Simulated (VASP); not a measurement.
# BC3 in VASP: further runs

Aim: see how the results for BC3 move with the level of theory and the settings. Levels: PBE, HSE06. Tasks: single point.

All numbers are computed with VASP 6.6.1; they aren't measurements. Logs are shortened: lines on timing, memory, paths and dates and some standing lists are left out, and cuts for length are marked.

### Step 1. The cell of the first run

The cell holds a slab with vacuum, 8 atoms: a = 5.171 Å, b = 5.171 Å, c = 23.200 Å, α = 90.00°, β = 90.00°, γ = 120.00°.

### Step 2. Single point, PBE

File INCAR:

```
PREC = Accurate
ENCUT = 520
EDIFF = 1E-7
ISMEAR = 0
SIGMA = 0.01
LREAL = F
LASPH = T
NELM = 100
ALGO = Normal
ISIF = 2
LWAVE = F
LCHARG = F
LDIPOL = T
IDIPOL = 3
DIPOL = 0.5 0.5 0.500
GGA = PE
NBANDS = 25
LUSENCCL = F
```

File KPOINTS:

```
Automatic mesh
0
Gamma
  3 3 1
```

File POSCAR:

```
BC3
1.0
    5.1713065328      0.0000000000      0.0000000000
   -2.5856532664      4.4784828281      0.0000000000
    0.0000000000      0.0000000000     23.2000000000
B C
2 6
Direct
    0.3333333333      0.6666666667      0.5000000000
    0.6666666667      0.3333333333      0.5000000000
    0.1586495647      0.3172991293      0.5000000000
    0.3172991293      0.1586495647      0.5000000000
    0.1586495647      0.8413504353      0.5000000000
    0.8413504353      0.1586495647      0.5000000000
    0.6827008707      0.8413504353      0.5000000000
    0.8413504353      0.6827008707      0.5000000000
```

Potentials or basis: VASP PAW PBE potentials, release 64 (B, C).

Started as:

```bash
$ cat potpaw_PBE.64/B/POTCAR potpaw_PBE.64/C/POTCAR > POTCAR
$ mpirun -np 1 vasp_std > vasp.out
```

OUTCAR:

```text
PREC = Accurate
   ENCUT = 520
   EDIFF = 1E-7
   ISMEAR = 0
   LREAL = F
   LASPH = T
   NELM = 100
   ISIF = 2
   GGA = PE

 ion  position               nearest neighbor table
   1  0.333  0.667  0.500-   5 1.56   3 1.56   7 1.56
   2  0.667  0.333  0.500-   6 1.56   8 1.56   4 1.56
   3  0.159  0.317  0.500-   4 1.42   6 1.42   1 1.56
   4  0.317  0.159  0.500-   3 1.42   5 1.42   2 1.56
   5  0.159  0.841  0.500-   4 1.42   8 1.42   1 1.56
   6  0.841  0.159  0.500-   7 1.42   3 1.42   2 1.56
   7  0.683  0.841  0.500-   8 1.42   6 1.42   1 1.56
   8  0.841  0.683  0.500-   7 1.42   5 1.42   2 1.56

  LATTYP: Found a hexagonal cell.
 ALAT       =     5.1713065328
 C/A-ratio  =     4.4862937157

  Lattice vectors:

 A1 = (   5.1713065328,   0.0000000000,   0.0000000000)
 A2 = (  -2.5856532664,   4.4784828281,   0.0000000000)
 A3 = (   0.0000000000,   0.0000000000,  23.2000000000)

Analysis of symmetry for initial positions (statically):
=====================================================================
 Subroutine PRICEL returns:
 Original cell was already a primitive cell.

 Routine SETGRP: Setting up the symmetry group for a
 hexagonal supercell.

 Subroutine GETGRP returns: Found 24 space group operations
 (whereof 24 operations were pure point group operations)
 out of a pool of 24 trial point group operations.

The static configuration has the point symmetry D_6h.

Analysis of symmetry for dynamics (positions and initial velocities):
=====================================================================
 Subroutine PRICEL returns:
 Original cell was already a primitive cell.

 Routine SETGRP: Setting up the symmetry group for a
 hexagonal supercell.

 Subroutine GETGRP returns: Found 24 space group operations
 (whereof 24 operations were pure point group operations)
 out of a pool of 24 trial point group operations.

The dynamic configuration has the point symmetry D_6h.

 Subroutine INISYM returns: Found 24 space group operations
 (whereof 24 operations are pure point group operations),
 and found     1 'primitive' translations

----------------------------------------------------------------------------------------

                                     Primitive cell

  volume of cell :     537.3029

  direct lattice vectors                    reciprocal lattice vectors
     5.171306533  0.000000000  0.000000000     0.193374729  0.111644952 -0.000000000
    -2.585653266  4.478482828  0.000000000     0.000000000  0.223289904  0.000000000
     0.000000000  0.000000000 23.200000000     0.000000000 -0.000000000  0.043103448

  length of vectors
     5.171306533  5.171306533 23.200000000     0.223289904  0.223289904  0.043103448

  position of ions in fractional coordinates (direct lattice)
     0.333333333  0.666666667  0.500000000
     0.666666667  0.333333333  0.500000000
     0.158649565  0.317299129  0.500000000
     0.317299129  0.158649565  0.500000000
     0.158649565  0.841350435  0.500000000
     0.841350435  0.158649565  0.500000000
     0.682700871  0.841350435  0.500000000
     0.841350435  0.682700871  0.500000000

  ion indices of the primitive-cell ions
   primitive index   ion index
                 1           1
                 2           2
                 3           3
                 4           4
                 5           5
                 6           6
                 7           7
                 8           8

----------------------------------------------------------------------------------------

 KPOINTS: Automatic mesh

Automatic generation of k-mesh.
 Grid dimensions read from file:
 generate k-points for:    3    3    1

 Generating k-lattice:

  Cartesian coordinates                     Fractional coordinates (reciprocal lattice)
     0.064458243  0.037214984 -0.000000000     0.333333333  0.000000000  0.000000000
     0.000000000  0.074429968  0.000000000     0.000000000  0.333333333  0.000000000
     0.000000000 -0.000000000  0.043103448     0.000000000  0.000000000  1.000000000

  Length of vectors
     0.074429968  0.074429968  0.043103448

  Shift w.r.t. Gamma in fractional coordinates (k-lattice)
     0.000000000  0.000000000  0.000000000

 Subroutine IBZKPT returns following result:
 ===========================================

 Found      3 irreducible k-points:

 Following reciprocal coordinates:
            Coordinates               Weight
  0.000000  0.000000  0.000000      1.000000
  0.333333  0.000000  0.000000      6.000000
  0.333333  0.333333  0.000000      2.000000
   k-points           NKPTS =      3   k-points in BZ     NKDIM =      3   number of bands    NBANDS=     25
   number of dos      NEDOS =    301   number of ions     NIONS =      8
   total plane-waves  NPLWV = 288000
   dimension x,y,z NGX =    40 NGY =   40 NGZ =  180
   dimension x,y,z NGXF=    80 NGYF=   80 NGZF=  360
   ions per type =               2   6
   NGX,Y,Z   is equivalent  to a cutoff of  12.86, 12.86, 12.90 a.u.
   NGXF,Y,Z  is equivalent  to a cutoff of  25.72, 25.72, 25.80 a.u.
 SYSTEM =  unknown system
   PREC   = accura    normal or accurate (medium, high low for compatibility)
   ISTART =      0    job   : 0-new  1-cont  2-samecut
   ICHARG =      2    charge: 1-file 2-atom 10-const
   ISPIN  =      1    spin polarized calculation?
   LNONCOLLINEAR =      F non collinear calculations
   LSORBIT =      F    spin-orbit coupling
   LASPH  =      T    aspherical Exc in radial PAW
   ENCUT  =  520.0 eV  38.22 Ry    6.18 a.u.   9.62  9.62 43.14*2*pi/ulx,y,z
   NELM   =    100;   NELMIN=  2; NELMDL= -5     # of ELM steps
   EDIFF  = 0.1E-06   stopping-criterion for ELM
   LREAL  =      F    real-space projection
   EDIFFG = 0.1E-05   stopping-criterion for IOM
   NSW    =      0    number of steps for IOM
   IBRION =     -1    ionic relax: 0-MD 1-quasi-New 2-CG
   NFREE  =      0    steps in history (QN), initial steepest desc. (CG)
   ISIF   =      2    stress and relaxation
   ISYM   =      2    0-nonsym 1-usesym 2-fastsym
   POTIM  = 0.5000    time-step for ionic-motion
   TEBEG  =    0.0;   TEEND  =   0.0 temperature during run
   PSTRESS=    0.0 pullay stress
   NELECT =      30.0000    total number of electrons
   NUPDOWN=      -1.0000    fix difference up-down
   EMIN   =  10.00;   EMAX   =-10.00  energy-range for DOS
   EFERMI =   0.00;   METHOD = LEGACY
   ISMEAR =     0;   SIGMA  =   0.01  broadening in eV -4-tet -1-fermi 0-gaus
   EFERMI_NEDOS =   21; number of points for ismear=-14 and -15
   IALGO  =     38    algorithm
   IMIX   =      4    mixing-type and parameters
     AMIX     =   0.40;   BMIX     =  1.00
     AMIX_MAG =   1.60;   BMIX_MAG =  1.00
  volume/ion in A,a.u.               =      67.16       453.24
  Fermi-wavevector in a.u.,A,eV,Ry     =   0.625713  1.182427  5.326917  0.391517
  Thomas-Fermi vector in A             =   1.686715
   LORBIT       =      0    0 simple, 1 ext, 2 COOP (PROOUT), +10 PAW based schemes
   GGA     = PE    functional components
   LHFCALC =     F    Hartree Fock is set to
   AEXX    =    0.0000 exact exchange contribution
   IVDW    =     0    specifies the selected vdW correction
   LEPSILON=     F    determine dielectric tensor
   LRPA    =     F    only Hartree local field effects (RPA)
 non-spin polarized calculation
 Gauss-broadening in eV      SIGMA  =   0.01
  energy-cutoff  :      520.00
  volume of cell :      537.30
 maximum number of plane-waves:     14523
 NGX is ok and might be reduce to    40
   NGX = 19   NGY = 19   NGZ = 87

 dipolmoment           0.000000      0.000000      0.000000 electrons x Angstroem

 number of electron      30.0000000 magnetization

 dipolmoment           0.000000      0.000000     -0.000000 electrons x Angstroem

 Free energy of the ion-electron system (eV)
  ---------------------------------------------------
  ext. energy  EPLUGINS =         0.00000000
  ---------------------------------------------------
  free energy    TOTEN  =       -67.15306501 eV

  energy without entropy =      -67.15306501  energy(sigma->0) =      -67.15306501

 E-fermi :  -4.3602     XC(G=0):  -1.8086

 val. band max:       -4.4074618759   @ k =   0.0000   0.0000   0.0000
 cond. band min:      -3.6073130097   @ k =   0.3333   0.0000   0.0000
 fundamental gap:      0.8001488661
 Fermi energy:        -4.3602008835

 k-point     1 :       0.0000    0.0000    0.0000
  band No.  band energies     occupation
      1     -20.4671      2.00000
      2     -16.5672      2.00000
      3     -16.5672      2.00000
      4     -14.2381      2.00000
      5     -14.2381      2.00000
      6     -13.1827      2.00000
[... 17 lines left out ...]
     24       2.2355      0.00000
     25       3.4982      0.00000

 k-point     2 :       0.3333    0.0000    0.0000
  band No.  band energies     occupation
      1     -20.0862      2.00000
      2     -17.8103      2.00000
      3     -16.9468      2.00000
      4     -14.6752      2.00000
      5     -13.0407      2.00000
      6     -11.4942      2.00000
[... 17 lines left out ...]
     24       3.0652      0.00000
     25       3.4847      0.00000

 k-point     3 :       0.3333    0.3333    0.0000
  band No.  band energies     occupation
      1     -19.7937      2.00000
      2     -17.8743      2.00000
      3     -17.8743      2.00000
      4     -13.4437      2.00000
      5     -13.4437      2.00000
      6     -11.4944      2.00000
[... 17 lines left out ...]
     24       3.7573      0.00000
     25       3.9558      0.00000

------------------------ aborting loop because EDIFF is reached ----------------------------------------

 vacuum level on the upper side and lower side of the slab       (xc-potential included)        -0.010        -0.010

  FORCE on cell =-STRESS in cart. coord.  units (eV):
  Direction    XX          YY          ZZ          XY          YZ          ZX
  --------------------------------------------------------------------------------------
  -------------------------------------------------------------------------------------
  Total        0.4194051      0.4194051     -0.0388737      0.0000000      0.0000000     -0.0000000
  in kB        1.2506194      1.2506194     -0.1159171      0.0000000      0.0000000     -0.0000000
  external PRESSURE =       0.7951072 kB  Pullay stress =       0.0000000 kB

 VOLUME and BASIS-vectors are now :
 -----------------------------------------------------------------------------
  energy-cutoff  :      520.00
  volume of cell :      537.30
      direct lattice vectors                 reciprocal lattice vectors
     5.171306533  0.000000000  0.000000000     0.193374729  0.111644952 -0.000000000
    -2.585653266  4.478482828  0.000000000     0.000000000  0.223289904  0.000000000
     0.000000000  0.000000000 23.200000000     0.000000000 -0.000000000  0.043103448

 POSITION                                       TOTAL-FORCE (eV/Angst)
 -----------------------------------------------------------------------------------
     -0.00000      2.98566     11.60000        -0.000000      0.000000      0.000000
      2.58565      1.49283     11.60000        -0.000000      0.000000      0.000000
      0.00000      1.42102     11.60000         0.000000     -0.087881     -0.000000
      1.23064      0.71051     11.60000        -0.076107     -0.043941      0.000000
     -1.35501      3.76797     11.60000        -0.076107      0.043941     -0.000000
      3.94067      0.71051     11.60000         0.076107     -0.043941      0.000000
      1.35501      3.76797     11.60000         0.076107      0.043941     -0.000000
      2.58565      3.05746     11.60000        -0.000000      0.087881      0.000000
 -----------------------------------------------------------------------------------
    total drift:                                0.000000      0.000000     -0.000000

  FREE ENERGIE OF THE ION-ELECTRON SYSTEM (eV)
  ---------------------------------------------------
  free  energy   TOTEN  =       -67.1530650050 eV

  energy  without entropy=      -67.1530650050  energy(sigma->0) =      -67.15306501

 vacuum level on the upper side and lower side of the slab         1.120         1.120
```

Run time: 30 s. Hardware: 1 × NVIDIA H100 80GB with 1 thread of AMD EPYC 7R13 (Zen 3), shared host; peak memory 1.4 GiB.

Results:

```yaml
Free_energy: -67.1531 eV
Largest_force: 0.088 eV/Å
Band_gap_on_the_k_mesh: 0.80 eV (least direct gap 1.65 eV)
```

Forces in eV/Å, atoms in the order of the input:
```
B    0.000  0.000  0.000
B    0.000  0.000  0.000
C    0.000 -0.088  0.000
C   -0.076 -0.044  0.000
C   -0.076  0.044  0.000
C    0.076 -0.044  0.000
C    0.076  0.044  0.000
C    0.000  0.088  0.000
```

Levels at points of the mesh, in eV from the valence-band top:
```csv
k point,band 11,band 12,band 13,band 14,band 15,band 16,band 17,band 18,band 19,band 20
"(0.00, 0.00, 0.00)",-2.51,-0.65,-0.65,0.00,0.00,1.83,3.60,3.60,4.22,4.65
```

Caveat: the k points lie up to 0.47 Å⁻¹ apart.

### Step 3. Single point, HSE06

POSCAR is that of step 2.

File INCAR.step1:

```
SYSTEM = BC3
PREC = Accurate ; ENCUT = 520
EDIFF = 1E-5 ; ISMEAR = 0
SIGMA = 0.01 ; LREAL = .FALSE.
LASPH = .TRUE. ; NELM = 60
ALGO = Normal ; ISIF = 2
LWAVE = .TRUE. ; LCHARG = .FALSE.
LDIPOL = .TRUE. ; IDIPOL = 3
DIPOL = 0.5 0.5 0.500 ; GGA = PE
NBANDS = 25 ; LUSENCCL = .FALSE.
```

File INCAR.step2:

```
SYSTEM = BC3
PREC = Accurate ; ENCUT = 520
EDIFF = 1E-6 ; ISMEAR = 0
SIGMA = 0.01 ; LREAL = .FALSE.
LASPH = .TRUE. ; NELM = 60
ALGO = Normal ; ISIF = 2
LWAVE = .FALSE. ; LCHARG = .FALSE.
LDIPOL = .TRUE. ; IDIPOL = 3
DIPOL = 0.5 0.5 0.500 ; GGA = PE
LHFCALC = .TRUE. ; HFSCREEN = 0.2079
PRECFOCK = Fast ; ISTART = 1
NBANDS = 25 ; LUSENCCL = .FALSE.
```

File KPOINTS:

```
Automatic mesh
0
G
  3 3 1
  0 0 0
```

Potentials or basis: VASP PAW PBE potentials, release 64 (B, C).

Started as:

```bash
$ cat potpaw_PBE.64/B/POTCAR potpaw_PBE.64/C/POTCAR > POTCAR
$ cp INCAR.step1 INCAR
$ mpirun -np 1 vasp_std > vasp.out
$ cp INCAR.step2 INCAR
$ mpirun -np 1 vasp_std > vasp.out
```

It took 3 min on 1 × NVIDIA H100 80GB with 1 thread of AMD EPYC 7R13 (Zen 3), shared host; peak memory 1.4 GiB.

It converged, with:

| Property | Result |
| --- | --- |
| Free energy | -76.7351 eV |
| Largest force | 0.431 eV/Å |
| Band gap on the k mesh | 2.03 eV (least direct gap 2.42 eV) |

Forces in eV/Å, atoms in the order of the input:
```
B    0.000  0.000  0.000
B    0.000  0.000  0.000
C    0.000 -0.431  0.000
C   -0.373 -0.216  0.000
C   -0.373  0.216  0.000
C    0.373 -0.216  0.000
C    0.373  0.216  0.000
C    0.000  0.431  0.000
```

Levels at points of the mesh, in eV from the valence-band top:
```csv
k point,band 13,band 14,band 15,band 16,band 17,band 18
"(0.00, 0.00, 0.00)",-0.16,0.00,0.00,3.29,5.00,5.00
```

Caveat: the k points lie up to 0.47 Å⁻¹ apart; the PAW data sets were made with another functional, which shifts forces and pressure a little.
